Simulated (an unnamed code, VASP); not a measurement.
# Cross-check of Te2Pt between VASP and the unnamed code

Aim: how closely do two programs agree when they are given the same cell, functional and k mesh?

Calculated with the unnamed code; plane waves, with VASP 6.6.1 beside it; band structure at PBE and single point at PBE.

### Step 1. The starting structure

The cell holds 3 atoms: 1 Pt and 2 Te. Its edges and angles: a = 4.139 Å, b = 4.139 Å, c = 11.000 Å, α = 90.0°, β = 90.0°, γ = 120.0°. Vacuum lies along c.

### Step 2. The unnamed code: band structure, PBE

The unnamed code runs on its default PAW (the set named soft_2) files.

Levels along a path test the potential and the projectors away from the mesh points.

input.yaml reads:

```yaml
crystal:
  lattice:
    - [4.13854172, 0.0, 0.0]
    - [-2.06927086, 3.5840822641, 0.0]
    - [0.0, 0.0, 11.0]
  atoms:
    - { symbol: Pt, position: [0.0, 0.0, 0.5] }
    - { symbol: Te, position: [0.3333333333, 0.6666666667, 0.6206480074] }
    - { symbol: Te, position: [0.6666666667, 0.3333333333, 0.3793519926] }
hamiltonian:
  xc: pbe
  pseudopotentials: { kind: paw }
kpoints:
  mp_grid: { grid: [9, 9, 1] }
  band_path:
    path:
      - [0.0, 0.0, 0.0]
      - [0.13636, 0.0, 0.0]
      - [0.31818, 0.0, 0.0]
      - [0.5, 0.0, 0.0]
      - [0.4697, 0.06061, 0.0]
      - [0.40909, 0.18182, 0.0]
      - [0.34848, 0.30303, 0.0]
      - [0.30303, 0.30303, 0.0]
      - [0.18182, 0.18182, 0.0]
      - [0.12121, 0.12121, 0.0]
      - [0.06061, 0.06061, 0.0]
      - [0.0, 0.0, 0.0]
      - [0.0, 0.0, 0.18182]
      - [0.0, 0.0, 0.36364]
      - [0.0, 0.0, 0.5]
      - [0.13636, 0.0, 0.5]
      - [0.22727, 0.0, 0.5]
      - [0.31818, 0.0, 0.5]
      - [0.5, 0.0, 0.5]
      - [0.4697, 0.06061, 0.5]
      - [0.40909, 0.18182, 0.5]
      - [0.34848, 0.30303, 0.5]
      - [0.30303, 0.30303, 0.5]
      - [0.18182, 0.18182, 0.5]
      - [0.06061, 0.06061, 0.5]
      - [0.5, 0.0, 0.5]
      - [0.5, 0.0, 0.31818]
      - [0.5, 0.0, 0.13636]
      - [0.5, 0.0, 0.0]
      - [0.33333, 0.33333, 0.13636]
      - [0.33333, 0.33333, 0.31818]
      - [0.33333, 0.33333, 0.5]
    npoints: 1
scf:
  occupations: { method: gaussian, width: 0.01 }
  n_extra_bands: 7
output:
  forces: true
  eigenvalues: true
  write_density: true
  write_potential: true
  elf: true
  volumetric_format: npy
```

Command:

```sh
> dft run input.yaml --threads 2 --pin off --max-ram 4608MiB --backend cpu --events-out ev --progress --plain --runs-dir out
```

Numbers of over 12 decimals in the logs are rounded to 6 here.

What it wrote:

```text
scf.n_extra_bands = 7 over 25 filled bands (N_el = 50.0): the run solves 32 bands
Engine: dft, aarch64-unknown-linux-gnu
Pseudopotentials: kind: paw
Pseudopotential: Pt, paw, valence charge 18, recommended cutoff 420 eV (normal), Pt.paw
Pseudopotential: Te, paw, valence charge 16, recommended cutoff 420 eV (normal), Te.paw
Functional definition: PBE
  parameter kappa = 0.804
  parameter beta = 0.066725
  exchange = pbe_x(kappa = kappa, mu = beta*pi^2/3)
  correlation = pbe_c(beta = beta)
Crystal: 3 atoms, lattice volume = 163.162 Å³
Basis set: ecut = 420 eV, 3121 PW (Γ), exchange–correlation on 60×60×150 points (8 copies of the dense FFT grid, shifted against one another)
Bands: 32, of which v1, the nominal top of the filled ones, is band 25 counted from 1 (24 counted from 0)
Symmetry: 12 space group operations
Space group: P-3m1 (ITA 164), of the structure as read, at distance tolerance 5.5e-5 Å
k-points: 12 of 81
Non-local potential: Pt, projectors of the file, l = 0: 3, l = 1: 2, l = 2: 2, l = 3: 1
Non-local potential: Te, projectors of the file, l = 0: 2, l = 1: 2, l = 2: 2, l = 3: 2
PAW form: soft (Blöchl's): semilocal exchange-correlation on the pseudo side does not see the compensation charge
PAW one-centre angular grid: Pt, 590 points (default); XC on 64 Gauss nodes
PAW one-centre angular grid: Te, 590 points (default); XC on 64 Gauss nodes
Initial density: superposition of atomic densities (neutral atoms: chi_scale 0, normalization atom), corrected by the library's trained network
Initial wavefunctions: pseudopotential atomic-orbital guess
Functional: x = pbe(κ = 0.804, μ = 0.219515), c = pbe(β = 0.066725)
SCF iter   1: F=—  HF=-26483.957553 eV  |F-HF|=—  |Δ(HF+E_count)|=         —  Δρ=1.86e-3  dr2=5.17e-3  ethr=1.77e-3  ⟨swp⟩=8.6  Hψ=1841  notcnv=0
preconditioner: auto → Resta (q_TF=auto, 2.240 Å⁻¹)  ε∞=3.3  [insulator: Δε(μ)=0.713 eV  Ē_g=9.073 eV  σ=0.010 eV  W_gap=1.00  n_scr=36 (ndim 8)  ℏωp=13.6 eV  f_vac=0.477  D(μ)=0.00/eV (n_scr^D=0)  ε∞_Penn≈3.3  vacuum switching on, ρ_ref=6.0e-3 e/Å³]
SCF iter   2: F=—  HF=-26483.957744 eV  |F-HF|=—  |Δ(HF+E_count)|=   1.91e-4  Δρ=8.41e-4  dr2=2.83e-3  ethr=1.03e-5  ⟨swp⟩=4.2  Hψ=999  notcnv=0  defer=23
SCF iter   3: F=—  HF=-26483.957648 eV  |F-HF|=—  |Δ(HF+E_count)|=   9.59e-5  Δρ=5.32e-4  dr2=4.37e-4  ethr=5.65e-6  ⟨swp⟩=3.0  Hψ=505  notcnv=0  defer=23
SCF iter   4: F=—  HF=-26483.957748 eV  |F-HF|=—  |Δ(HF+E_count)|=   9.99e-5  Δρ=1.20e-4  dr2=2.15e-5  ethr=8.74e-7  ⟨swp⟩=2.8  Hψ=542  notcnv=0  defer=23
SCF iter   5: F=—  HF=-26483.957779 eV  |F-HF|=—  |Δ(HF+E_count)|=   3.06e-5  Δρ=4.29e-5  dr2=3.74e-6  ethr=4.31e-8  ⟨swp⟩=2.0  Hψ=547  notcnv=0  defer=23
SCF iter   6: F=—  HF=-26483.957781 eV  |F-HF|=—  |Δ(HF+E_count)|=   2.37e-6  Δρ=6.70e-6  dr2=1.13e-7  ethr=7.47e-9  ⟨swp⟩=2.0  Hψ=523  notcnv=0  defer=23
SCF iter   7: F=-26483.957781 eV  HF=-26483.957781 eV  |F-HF|=4.07e-10  |Δ(HF+E_count)|=   1.53e-7  Δρ=1.61e-6  dr2=7.88e-9  ethr=2.00e-10  ⟨swp⟩=16.5  Hψ=2703  notcnv=0
SCF 1 converged in 7 iterations: F = -26483.957781 eV  dr2 = 7.88e-9
  greatest PAW one-centre occupation: 1.000 electrons in one spin orbital (limit 2), on the Pt atom at site 0 (counted from 0), in its partial waves of l = 0
NSCF: frozen V_eff on 32 k-points
WARN: The output density's exchange-correlation potential varies sharply where the density is thin. Do not read a vacuum level from v_tot or v_xc, or from such a field of the output density. On a cell that repeats whose density bears no net charge and no dipole along the vacuum's axis use v_es (v_loc + v_h of the components); under efield.dipole_correction with no amplitude use v_es + v_field, which holds any externa [...]
SCF converged after 7 iterations
Free energy (F): -26483.957781 eV
Harris-Foulkes:  -26483.957781 eV  (|F-HF|=4.07e-10)
Internal energy: -26483.957781 eV  (E = F + TS)
E sigma→0 (E₀):  -26483.957781 eV
Fermi energy:    3.638943 eV
--- Per-component energies (eV) ---
  E_band       = -1186.839859
  E_kinetic    = 996.798044
  E_local      = -15504.515947  (includes V_loc(G=0)·N_el)
  E_nonlocal   = -421.781967
  E_hartree    = 7650.834540
  E_xc         = -509.388546
  E_vxc        = -509.725375  (∫ρ·V_xc dr)
  E_paw        = -18779.039746  (= ΣΔE_a)
  E_vpaw       = -1049.278011  (= ΣTr[D̂ρ^β])
  E_aug_tail   = -0.000197  (compensation charges beyond the density's cutoff)
  E_ewald      = 83.136037
  E_smearing   = -0.000000  (= −TS)
  E_closure    = 0.000000  (closes the sum)
  Σ components = -26483.957781   (vs F -26483.957781, Δ=0.00e0)
--- Forces (eV/Å), atoms counted from 1 ---
  atom   1  Pt     0.00000000     0.00000000     0.00000000
  atom   2  Te    -0.00000000    -0.00000000     0.05674886
  atom   3  Te     0.00000000     0.00000000    -0.05674886
  max |Σ_I F_I| component: 2.89e-19 eV/Å
--- Band table (eV; the first three rows and the last of 12) ---
  k-point 0: bands = [... 21 lower, 1.6128, 2.8356, 3.1136, 3.1136, 5.4326, 5.4326, 6.7813, 7.4064, ... 3 higher]
  k-point 1: bands = [... 21 lower, 1.3190, 2.7720, 2.9851, 3.0454, 4.7336, 5.2989, 7.1458, 7.8863, ... 3 higher]
  k-point 2: bands = [... 21 lower, 0.7969, 2.2063, 2.5348, 3.2371, 3.9887, 5.1891, 7.2504, 7.7808, ... 3 higher]
  k-point 11: bands = [... 21 lower, 0.3753, 1.1331, 1.6603, 1.6603, 4.4471, 4.4471, 7.8046, 10.0860, ... 3 higher]
```

Run time: 4.4 s. Hardware: 2 threads of Arm Neoverse V2, shared host; peak memory 0.43 GiB.

### Step 3. VASP: band structure, PBE

The same cell, functional, mesh and smearing now go to VASP, with its own data sets and cutoff.

Lines of VASP's logs that name or quote its potential files are left out.

INCAR reads:

```
SYSTEM = Te2Pt
PREC = Accurate
ENCUT = 300
EDIFF = 1E-08
NELM = 100
ISMEAR = 0
SIGMA = 0.01
LREAL = .FALSE.
ALGO = Normal
GGA = PE
NBANDS = 17
LASPH = .TRUE.
LORBIT = 11
LWAVE = .TRUE.
LCHARG = .FALSE.
KPAR = 8
```

POSCAR reads:

```
Te2Pt
1.0
    4.1385417200      0.0000000000      0.0000000000
   -2.0692708600      3.5840822641      0.0000000000
    0.0000000000      0.0000000000     11.0000000000
Pt Te
1 2
Direct
    0.0000000000      0.0000000000      0.5000000000
    0.3333333333      0.6666666667      0.6206480074
    0.6666666667      0.3333333333      0.3793519926
```

KPOINTS reads:

```
Automatic mesh
0
Gamma
9 9 1
0 0 0
```

KPOINTS_OPT reads:

```
Line mode
12
Line-mode
Reciprocal
  0.00000000   0.00000000   0.00000000 GAMMA
  0.50000000   0.00000000   0.00000000 M

  0.50000000   0.00000000   0.00000000 M
  0.33333333   0.33333333   0.00000000 K

  0.33333333   0.33333333   0.00000000 K
  0.00000000   0.00000000   0.00000000 GAMMA

  0.00000000   0.00000000   0.00000000 GAMMA
  0.00000000   0.00000000   0.50000000 A

  0.00000000   0.00000000   0.50000000 A
  0.50000000   0.00000000   0.50000000 L

  0.50000000   0.00000000   0.50000000 L
  0.33333333   0.33333333   0.50000000 H

  0.33333333   0.33333333   0.50000000 H
  0.00000000   0.00000000   0.50000000 A

  0.50000000   0.00000000   0.50000000 L
  0.50000000   0.00000000   0.00000000 M

  0.33333333   0.33333333   0.00000000 K
  0.33333333   0.33333333   0.50000000 H
```

PAW data sets: Pt_GW and Te_GW (PBE family, release 64).

Command:

```sh
> mpirun -np 8 vasp_std
```

What it wrote:

```text
[banner, memory and clock lines left out]
running    8 mpi-ranks, on    1 nodes
 distrk:  each k-point on    1 cores,    8 groups
 distr:  one band on    1 cores,    1 groups

 POSCAR found type information on POSCAR PtTe
 POSCAR found :  2 types and       3 ions
|                                                                             |
|           W    W    AA    RRRRR   N    N  II  N    N   GGGG   !!!           |
|           W    W   A  A   R    R  NN   N  II  NN   N  G    G  !!!           |
|           W    W  A    A  R    R  N N  N  II  N N  N  G       !!!           |
|           W WW W  AAAAAA  RRRRR   N  N N  II  N  N N  G  GGG   !            |
|           WW  WW  A    A  R   R   N   NN  II  N   NN  G    G                |
|           W    W  A    A  R    R  N    N  II  N    N   GGGG   !!!           |
|                                                                             |
|     For optimal performance we recommend to set                             |
|       NCORE = 2 up to number-of-cores-per-socket                            |
|     NCORE specifies how many cores store one orbital (NPAR=cpu/NCORE).      |
|     This setting can greatly improve the performance of VASP for DFT.       |
|     The default, NCORE=1 might be grossly inefficient on modern             |
|     multi-core architectures or massively parallel machines. Do your        |
|     Unfortunately you need to use the default for GW and RPA                |
|     calculations (for HF NCORE is supported but not extensively tested      |
|     yet).                                                                   |
|                                                                             |

 LDA part: xc-table for (Slater+PW92), standard interpolation
 POSCAR, INCAR and KPOINTS ok, starting setup
 FFT: planning ... GRIDC
 FFT: planning ... GRID_SOFT
 FFT: planning ... GRID
 WAVECAR not read
 entering main loop
       N       E                     dE             d eps       ncg     rms          rms(c)
DAV:   1     0.102588758322E+03    0.10259E+03   -0.62773E+03   614   0.733E+02
DAV:   2    -0.489209807255E+01   -0.10748E+03   -0.10390E+03   680   0.185E+02
DAV:   3    -0.136246213541E+02   -0.87325E+01   -0.86252E+01   616   0.540E+01
DAV:   4    -0.139510198673E+02   -0.32640E+00   -0.32589E+00   680   0.119E+01
DAV:   5    -0.139607108961E+02   -0.96910E-02   -0.96864E-02   624   0.213E+00    0.768E+00
DAV:   6    -0.136143888201E+02    0.34632E+00   -0.29377E+00   584   0.176E+01    0.470E+00
DAV:   7    -0.134809798999E+02    0.13341E+00   -0.59064E-01   616   0.878E+00    0.218E+00
DAV:   8    -0.134610572317E+02    0.19923E-01   -0.74070E-02   648   0.198E+00    0.512E-01
DAV:   9    -0.134581942999E+02    0.28629E-02   -0.11301E-02   624   0.116E+00    0.253E-01
DAV:  10    -0.134584825293E+02   -0.28823E-03   -0.21609E-03   528   0.346E-01    0.589E-02
DAV:  11    -0.134584748124E+02    0.77169E-05   -0.43266E-04   696   0.181E-01    0.259E-02
DAV:  12    -0.134584343730E+02    0.40439E-04   -0.24137E-04   472   0.112E-01    0.123E-02
DAV:  13    -0.134584312498E+02    0.31232E-05   -0.26209E-05   520   0.392E-02    0.809E-03
DAV:  14    -0.134584396223E+02   -0.83725E-05   -0.16744E-05   464   0.250E-02    0.402E-03
DAV:  15    -0.134584399292E+02   -0.30689E-06   -0.20848E-06   664   0.102E-02    0.130E-03
DAV:  16    -0.134584402486E+02   -0.31937E-06   -0.60394E-07   488   0.560E-03    0.101E-03
DAV:  17    -0.134584403615E+02   -0.11292E-06   -0.95161E-08   592   0.220E-03    0.276E-04
DAV:  18    -0.134584403578E+02    0.37487E-08   -0.98326E-09   352   0.764E-04
   1 F= -.13458440E+02 E0= -.13458440E+02  d E =-.166530E-29
 Start KPOINTS_OPT (optional k-point list driver)
k-point batch [1-12\108]
       N       E                     dE             ncg
DAV:   1     0.519891911616E+03   -0.20471E+04      617
DAV:   2    -0.809207693634E+03   -0.13291E+04      680
DAV:   3    -0.912373414485E+03   -0.10317E+03      624
DAV:   4    -0.915673061961E+03   -0.32996E+01      600
DAV:   5    -0.915862192011E+03   -0.18913E+00      696
DAV:   6    -0.915871278593E+03   -0.90866E-02      704
DAV:   7    -0.915871424588E+03   -0.14599E-03      688
DAV:   8    -0.915871432763E+03   -0.81759E-05      680
DAV:   9    -0.915871433108E+03   -0.34483E-06      680
DAV:  10    -0.915871433133E+03   -0.24533E-07      544
DAV:  11    -0.915871433137E+03   -0.39859E-08      496
[...]
k-point batch [97-108\108]
       N       E                     dE             ncg
DAV:   1     0.360294592382E+03   -0.61593E+04      612
DAV:   2    -0.889057232968E+03   -0.12494E+04      687
DAV:   3    -0.984095643273E+03   -0.95038E+02      536
DAV:   4    -0.988772354053E+03   -0.46767E+01      688
DAV:   5    -0.988918302017E+03   -0.14595E+00      624
DAV:   6    -0.988934331664E+03   -0.16030E-01      774
DAV:   7    -0.988934444450E+03   -0.11279E-03      632
DAV:   8    -0.988934452177E+03   -0.77271E-05      728
DAV:   9    -0.988934452329E+03   -0.15229E-06      632
DAV:  10    -0.988934452348E+03   -0.18539E-07      560
DAV:  11    -0.988934452348E+03   -0.80138E-09      528
 writing wavefunctions
```

OUTCAR, selected parts (step 3):

```text
ion  position               nearest neighbor table
   1  0.000  0.000  0.500-   2 2.73   3 2.73   2 2.73   3 2.73   3 2.73   2 2.73
   2  0.333  0.667  0.621-   1 2.73   1 2.73   1 2.73   3 3.57   3 3.57   3 3.57
   3  0.667  0.333  0.379-   1 2.73   1 2.73   1 2.73   2 3.57   2 3.57   2 3.57

  LATTYP: Found a hexagonal cell.
 ALAT       =     4.1385417200
 C/A-ratio  =     2.6579410682

 Subroutine GETGRP returns: Found 12 space group operations
 (whereof 12 operations were pure point group operations)

The static configuration has the point symmetry D_3d.

 Found     12 irreducible k-points:

   k-points           NKPTS =     12   k-points in BZ     NKDIM =     12   number of bands    NBANDS=     17

   dimension x,y,z NGX =    24 NGY =   24 NGZ =   64
   dimension x,y,z NGXF=    48 NGYF=   48 NGZF=  128

   ENCUT  =  300.0 eV  22.05 Ry    4.70 a.u.   5.84  5.84 15.53*2*pi/ulx,y,z

   NELECT =      22.0000    total number of electrons

 k-points in reciprocal lattice and weights: Automatic mesh
   0.00000000  0.00000000  0.00000000       0.012
   0.11111111  0.00000000  0.00000000       0.074
   0.22222222 -0.00000000  0.00000000       0.074
   0.33333333 -0.00000000  0.00000000       0.074
   0.44444444 -0.00000000  0.00000000       0.074
   0.11111111  0.11111111  0.00000000       0.074
   0.22222222  0.11111111  0.00000000       0.148
   0.33333333  0.11111111  0.00000000       0.148
   0.44444444  0.11111111  0.00000000       0.074
   0.22222222  0.22222222  0.00000000       0.074
   0.33333333  0.22222222  0.00000000       0.148
   0.33333333  0.33333333  0.00000000       0.025

 average (electrostatic) potential at core
       1 -86.0694       2 -93.5970       3 -93.5970

 E-fermi :   1.0580

 k-point     1 :       0.0000    0.0000    0.0000
  band No.  band energies     occupation
    ...
      7      -2.1496      2.00000
      8      -0.6862      2.00000
      9       0.5192      2.00000
     10       0.8077      2.00000
     11       0.8077      2.00000
     12       3.1212      0.00000
     13       3.1212      0.00000
     14       4.4721      0.00000
     15       5.1013      0.00000
     16       6.1292      0.00000
    ...

 k-point     2 :       0.1111    0.0000    0.0000
  band No.  band energies     occupation
    ...
      7      -2.2106      2.00000
      8      -0.9817      2.00000
      9       0.4627      2.00000
     10       0.6779      2.00000
     11       0.7307      2.00000
     12       2.4239      0.00000
     13       2.9885      0.00000
     14       4.8398      0.00000
     15       5.5760      0.00000
     16       6.0005      0.00000
    ...

 k-point     3 :       0.2222   -0.0000    0.0000
  band No.  band energies     occupation
    ...
      7      -2.3161      2.00000
      8      -1.5101      2.00000
      9      -0.1026      2.00000
     10       0.2250      2.00000
     11       0.9333      2.00000
     12       1.6688      0.00000
     13       2.8806      0.00000
     14       4.9378      0.00000
     15       5.4761      0.00000
     16       6.6198      0.00000
    ...

  Total       -2.1160492     -2.1160492      0.0268784     -0.0000000      0.0000000     -0.0000000
  in kB      -20.7786988    -20.7786988      0.2639339     -0.0000000      0.0000000     -0.0000000
  external PRESSURE =     -13.7644879 kB  Pullay stress =       0.0000000 kB

  energy-cutoff  :      300.00
  volume of cell :      163.16
      direct lattice vectors                 reciprocal lattice vectors
     4.138541720  0.000000000  0.000000000     0.241631006  0.139505726  0.000000000
    -2.069270860  3.584082264  0.000000000     0.000000000  0.279011453  0.000000000
     0.000000000  0.000000000 11.000000000     0.000000000  0.000000000  0.090909091

 POSITION                                       TOTAL-FORCE (eV/Angst)
 -----------------------------------------------------------------------------------
      0.00000      0.00000      5.50000         0.000000      0.000000      0.000000
     -0.00000      2.38939      6.82713         0.000000     -0.000000      0.019830
      2.06927      1.19469      4.17287        -0.000000      0.000000     -0.019830
 -----------------------------------------------------------------------------------
    total drift:                                0.000000      0.000000     -0.000000

  FREE ENERGIE OF THE ION-ELECTRON SYSTEM (eV)
  ---------------------------------------------------
  free  energy   TOTEN  =       -13.4584403578 eV

  energy  without entropy=      -13.4584403578  energy(sigma->0) =      -13.45844036

 total charge
# of ion       s       p       d       f       tot
--------------------------------------------------
    1        0.637   0.597   7.941   0.032   9.205
    2        1.615   2.403   0.098   0.000   4.115
    3        1.615   2.403   0.098   0.000   4.115
--------------------------------------------------
tot          3.866   5.403   8.136   0.032  17.436

[... 3 further parts left out ...]
```

### Step 4. Comparison

Known differences besides the PAW data sets themselves: the data sets hold 50 valence electrons in the unnamed code (default PAW (the set named soft_2) files) and 22 in VASP; the cutoff is 420 eV in the unnamed code and 300 eV in VASP. Total energies have different zeros and are not compared.

Both answers:

```csv
quantity,unnamed code,VASP,difference
gap over the path points (eV),0.678,0.665,+0.013
```

Levels at points of the path, from each program's valence-band top (eV; 4 filled, then empty):

```csv
k (reciprocal lattice),unnamed code,VASP
0.000 0.000 0.000,-1.69 -0.47 -0.19 -0.19 2.13 2.13 3.48,-1.69 -0.48 -0.19 -0.19 2.12 2.12 3.47
0.136 0.000 0.000,-2.12 -0.65 -0.39 -0.18 1.19 1.95 3.98,-2.11 -0.66 -0.39 -0.18 1.19 1.95 3.98
0.318 0.000 0.000,-2.69 -1.76 -1.36 -0.62 1.04 1.92 3.43,-2.69 -1.76 -1.36 -0.61 1.02 1.92 3.42
0.500 0.000 0.000,-2.84 -2.40 -2.25 -1.38 1.57 2.02 3.14,-2.85 -2.40 -2.25 -1.37 1.55 2.02 3.13
0.470 0.061 0.000,-2.88 -2.72 -1.96 -1.37 1.56 1.86 3.26,-2.89 -2.72 -1.96 -1.37 1.55 1.86 3.25
0.409 0.182 0.000,-2.87 -2.60 -1.58 -1.43 1.22 1.45 4.00,-2.87 -2.60 -1.59 -1.43 1.22 1.44 3.99
0.348 0.303 0.000,-2.93 -2.20 -1.66 -1.60 1.09 1.21 4.49,-2.93 -2.20 -1.66 -1.60 1.08 1.20 4.48
0.303 0.303 0.000,-2.92 -2.23 -1.76 -1.44 1.02 1.29 4.47,-2.92 -2.22 -1.76 -1.44 1.02 1.28 4.47
0.182 0.182 0.000,-2.80 -1.54 -1.51 -0.27 1.04 1.29 4.40,-2.81 -1.55 -1.51 -0.27 1.04 1.28 4.39
0.121 0.121 0.000,-2.50 -0.97 -0.82 0.00 1.01 1.45 4.42,-2.50 -0.97 -0.83 0.00 1.00 1.45 4.42
```

At this near-relaxed geometry the largest component of a force difference is 37 meV/Å. Among the levels compared (up to four filled and three empty ones at each point), filled levels agree within 9 meV and empty ones within 14 meV.

### Step 5. Looking for the cause

The difference is large enough to ask for its cause, so further runs change the set-up of one program at a time, as the table lists.

```csv
run,r.m.s. force difference (meV/Å)
as above,17
The unnamed code's larger PAW set (cutoff 900 eV),18
norm-conserving potentials (cutoff 1143 eV),19
```

Wall times of the further runs, in the table's order: the unnamed code 13 s and the unnamed code 20 s, on 2 threads of Arm Neoverse V2, shared host.

(Part 1 of 2 ends here.)

[Lines on the potential files, build, host, timing and source positions are cut from VASP's logs without a mark.]

[Logs are printed without paths, hosts, clocks, repeated set-up lines and the standing remarks that a program may print on its own settings, such as how far it seeks lower states.]

[Hosts, paths, dates, database ids (printed as entryN), source tags and the programs' standing remarks are cut or masked in the printed files.]
